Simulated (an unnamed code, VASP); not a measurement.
# SnGe in two plane-wave programs, part 2 of 2

Wanted: the spread between two codes on one cell, functional and k mesh. The cell is generated by rule, not measured, and may not be a known phase. Of the first pair: The two relaxations start from unlike cells of this crystal (the structure described is the unnamed code's start), so only their ends are compared.

VASP 6.6.1 and the unnamed code.

So far: Set-up; VASP: relaxation of cell and atoms, LDA, pair 1; the unnamed code: relaxation of cell and atoms, LDA, pair 1; Side by side.

## (5) VASP: relaxation of cell and atoms, LDA, pair 2

Level of this step: LDA; plane waves and PAW (Sn_d, Ge_d); invented cell (VASP).

The relaxed volume is the usual yardstick between codes: in a stiff, nearly cubic crystal its relative difference is about their pressure difference at one cell divided by the bulk modulus. Its start cell is another than that of the pair before, and may be another structure of the material.

The input, INCAR:

```
SYSTEM = SnGe
PREC = Accurate
ENCUT = 500
EDIFF = 1E-07
NELM = 120
ISMEAR = 1
SIGMA = 0.2
LREAL = .FALSE.
ALGO = Normal
GGA = CA
NBANDS = 34
LORBIT = 11
LWAVE = .FALSE.
LCHARG = .FALSE.
ISIF = 3
IBRION = 2
NSW = 80
EDIFFG = -0.005
LASPH = .TRUE.
GGA_COMPAT = .FALSE.
NELMIN = 4
KPAR = 2
```

The input, POSCAR:

```
SnGe
1.0
    4.6722660000      0.0000000000      0.0000000000
   -2.3361330000      4.0463010000      0.0000000000
    0.0000000000      0.0000000000      5.7223080000
Sn Ge
2 2
Direct
    0.3333333333      0.6666666667      0.2500000000
    0.6666666667      0.3333333333      0.7500000000
    0.6666666667      0.3333333333      0.2500000000
    0.3333333333      0.6666666667      0.7500000000
```

The input, KPOINTS:

```
Automatic mesh
0
Gamma
12 12 8
0 0 0
```

The projector-augmented-wave data sets are Sn_d and Ge_d (LDA family, release 64).

On the command line:

```sh
mpirun -np 2 vasp_std
```

Numbers of over 12 decimals in the logs are rounded to 6 here.

Log:

```text
[... set-up lines as in an earlier step ...]
 entering main loop
       N       E                     dE             d eps       ncg     rms          rms(c)
DAV:   1     0.513296528826E+03    0.51330E+03   -0.28757E+04  7156   0.346E+03
DAV:   2     0.753939450022E+02   -0.43790E+03   -0.43123E+03  6468   0.734E+02
DAV:   3    -0.132063642688E+02   -0.88600E+02   -0.87615E+02  7224   0.231E+02
DAV:   4    -0.185163251145E+02   -0.53100E+01   -0.52624E+01  7452   0.634E+01
[...]
DAV:  11    -0.184031091405E+02    0.26776E-05   -0.44656E-05  7820   0.938E-02    0.482E-03
DAV:  12    -0.184031093013E+02   -0.16081E-06   -0.63925E-06  7670   0.263E-02    0.165E-03
DAV:  13    -0.184031092920E+02    0.93441E-08   -0.75993E-07  7712   0.133E-02
   1 F= -.18403109E+02 E0= -.18402224E+02  d E =-.184031E+02
[...]
N       E                     dE             d eps       ncg     rms          rms(c)
DAV:   1    -0.184034172190E+02   -0.30792E-03   -0.54618E-03  7242   0.566E-01    0.855E-02
DAV:   2    -0.184032225977E+02    0.19462E-03   -0.36744E-04  7702   0.237E-01    0.516E-02
DAV:   3    -0.184031277964E+02    0.94801E-04   -0.21420E-04  7536   0.132E-01    0.723E-03
DAV:   4    -0.184031314856E+02   -0.36892E-05   -0.54965E-05  6830   0.785E-02    0.454E-03
DAV:   5    -0.184031313937E+02    0.91890E-07   -0.15513E-06  8828   0.119E-02    0.145E-03
DAV:   6    -0.184031313785E+02    0.15283E-07   -0.72575E-08  3824   0.401E-03
   2 F= -.18403131E+02 E0= -.18402255E+02  d E =-.220865E-04
 trial-energy change:   -0.000022  1 .order   -0.000021   -0.000035   -0.000007
 step:   1.1936(harm=  1.2386)  dis= 0.00000  next Energy=   -18.403132 (dE=-0.228E-04)
 reached required accuracy - stopping structural energy minimisation
```

Parts of OUTCAR (step 5):

```text
  Total        0.0059670      0.0059670      0.0164464      0.0000000      0.0000000      0.0000000
  in kB        0.0883593      0.0883593      0.2435375      0.0000000      0.0000000      0.0000000
  external PRESSURE =       0.1400854 kB  Pullay stress =       0.0000000 kB

 POSITION                                       TOTAL-FORCE (eV/Angst)
 -----------------------------------------------------------------------------------
     -0.00000      2.69694      1.43140         0.000000      0.000000      0.000000
      2.33562      1.34847      4.29420        -0.000000      0.000000     -0.000000
      2.33562      1.34847      1.43140         0.000000     -0.000000     -0.000000
     -0.00000      2.69694      4.29420        -0.000000      0.000000      0.000000
 -----------------------------------------------------------------------------------
    total drift:                                0.000000     -0.000000      0.000000

  FREE ENERGIE OF THE ION-ELECTRON SYSTEM (eV)
  ---------------------------------------------------
  free  energy   TOTEN  =       -18.4031313785 eV

  energy  without entropy=      -18.4005011996  energy(sigma->0) =      -18.40225465

[... 1 part as in an earlier step ...]

[... 3 further parts left out ...]
[key lines of the parts left out:]
E-fermi :   5.2512
```

## (6) the unnamed code: relaxation of cell and atoms, LDA, pair 2

The same cell, functional (in two slightly different forms), mesh and smearing now go to the unnamed code, which takes its cutoff from its data sets.

The cell is taken from a series of runs on this material, whose earlier steps may have relaxed, scaled, displaced or heated it; both programs get it as it stands.

The input, input.yaml:

```yaml
crystal:
  lattice:
    - [4.672266334, 0.0, 0.0]
    - [-2.336133167, 4.0463013384, 0.0]
    - [0.0, 0.0, 5.722307856]
  atoms:
    - { symbol: Sn, position: [0.3333333333, 0.6666666667, 0.25] }
    - { symbol: Sn, position: [0.6666666667, 0.3333333333, 0.75] }
    - { symbol: Ge, position: [0.6666666667, 0.3333333333, 0.25] }
    - { symbol: Ge, position: [0.3333333333, 0.6666666667, 0.75] }
kpoints:
  mp_grid: { grid: [12, 12, 8] }
hamiltonian:
  xc: lda
  pseudopotentials: { kind: paw, paw: { folder: soft_1 }, xc_functional: pbe }
scf:
  occupations: { method: methfessel_paxton, width: 0.2 }
output:
  forces: true
  stress: true
  eigenvalues: true
relax:
  adjacent_minimum: "off"
  f_tol: 0.001
  max_steps: 60
  cell: { stress_tol: 0.01 }
```

On the command line:

```sh
dft run input.yaml --threads 4 --pin off --max-ram 10240MiB --backend cpu --events-out ev --progress --plain --runs-dir out
```

Log:

```text
[...]
Crystal: 4 atoms, lattice volume = 108.183 Å³
Basis set: ecut = 420 eV, 2149 PW (Γ)
Bands: 34, of which v1, the nominal top of the filled ones, is band 28 counted from 1 (27 counted from 0)
Symmetry: 24 space group operations
[...]
k-points: 95 of 1152
[...]
--- Relaxed structure (3 steps of the walk, 3 accepted, 1 SCFs on fresh bases) ---
[...]
cell:  # Å, volume = 108.1581 Å³
    - [4.670806, 0.0, 0]
    - [-2.335403, 4.045037, 0]
    - [0, 0, 5.724596]
  atoms:
    - { symbol: Sn, position: [0.333333, 0.666667, 0.25] }
    - { symbol: Sn, position: [0.666667, 0.333333, 0.750000] }
    - { symbol: Ge, position: [0.666667, 0.333333, 0.25] }
    - { symbol: Ge, position: [0.333333, 0.666667, 0.750000] }
[key lines of the parts left out:]
SCF converged after 7 iterations
Free energy (F): -20189.673422 eV
Fermi energy:    8.105287 eV
P = ⅓ Tr σ = 0.0036 GPa (0.036 kbar)
```

Run time: 20 s. Hardware: 4 threads of Arm Neoverse V1, shared host; peak memory 0.59 GiB.

## (7) Differences

Compared:

```tsv
quantity	unnamed code	VASP	difference
volume (Å³)	108.16	108.20	-0.04 %
edge a after relaxation, in the typed setting (Å)	4.671	4.671	-0.01 %
edge c after relaxation, in the typed setting (Å)	5.725	5.726	-0.02 %
```

## (8) Summary of results

| Item | Value |
| --- | --- |
| difference in volume (relaxation of cell and atoms, LDA, pair 1) | 0.22 % |
| difference in volume (relaxation of cell and atoms, LDA, pair 2) | -0.036 % |

The difference in volume is 0.22 % (relaxation of cell and atoms, LDA, pair 1), within the 1.2 % picked in this series as the mark of a large difference, as far as the stopping tolerances let one tell. Such differences can come from data sets, numerical settings and the points named under the comparisons, not from the functional's error against experiment.

[Lines on the potential files, build, host, timing and source positions are cut from VASP's logs without a mark.]

[Logs are printed without paths, hosts, clocks, repeated set-up lines and the standing remarks that a program may print on its own settings, such as how far it seeks lower states.]

[Hosts, paths, dates, database ids (printed as entryN), source tags and the programs' standing remarks are cut or masked in the printed files.]

[VASP runs that did not converge can be left out without a line of their own.]
